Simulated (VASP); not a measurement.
All values below come from PBEsol GGA, VASP's PBE PAW potentials (set 64) (plane waves; VASP 6.6.1).

VASP input:

### KPOINTS
```
K-points
0
G
16 16 16
0 0 0
```

INCAR:
```
SYSTEM = Nb
PREC = Accurate
ENCUT = 500
EDIFF = 1E-6
NELM = 100
ALGO = Normal
LREAL = .FALSE.
LASPH = .TRUE.
ISMEAR = 1
SIGMA = 0.1
GGA = PS
LMAXMIX = 4
LWAVE = .FALSE.
LCHARG = .FALSE.
IBRION = 2
ISIF = 3
NSW = 40
EDIFFG = -0.02
PSTRESS = 50
```

POSCAR:
```
Nb
1
   -1.6338402153     1.6338402153     1.6338402153
    1.6338402153    -1.6338402153     1.6338402153
    1.6338402153     1.6338402153    -1.6338402153
Nb
1
Direct
  0.0000000000   0.0000000000   0.0000000000
```

POTCAR, in this order: Nb_sv (PBE.64 set). Program: vasp_std.

Energy and stress use the plane-wave basis of the starting cell.

Q: What does the run give for the energy per atom (σ→0), volume per atom, band gap (on the k-mesh)?

A: 
```yaml
energy per atom (σ→0): -1056.4 kJ/mol of atoms
band gap (on the k-mesh): none (metal, semimetal or under 0.01 eV)
volume_per_atom: 17.02 Å³/atom
```

OSZICAR:
```
...
DAV:   4    -0.109368392576E+02   -0.85991E-02   -0.84063E-03  3234   0.105E+00    0.567E-01
DAV:   5    -0.109482036466E+02   -0.11364E-01   -0.28465E-02  4796   0.122E+00    0.202E-01
DAV:   6    -0.109482729712E+02   -0.69325E-04   -0.39342E-04  3266   0.257E-01    0.125E-01
DAV:   7    -0.109483272831E+02   -0.54312E-04   -0.18717E-04  3426   0.232E-01    0.928E-03
DAV:   8    -0.109483300299E+02   -0.27467E-05   -0.43835E-06  3218   0.257E-02    0.652E-03
DAV:   9    -0.109483288472E+02    0.11827E-05   -0.11571E-06  1928   0.185E-02    0.342E-03
DAV:  10    -0.109483290594E+02   -0.21223E-06   -0.16049E-07  1542   0.600E-03
   3 F= -.10417053E+02 E0= -.10417116E+02  d E =-.692456E-02
```

The compound is Nb in the bcc structure. This run relaxes it under an external pressure of 5 GPa. Symmetry was kept, so distortions that lower it aren't found.
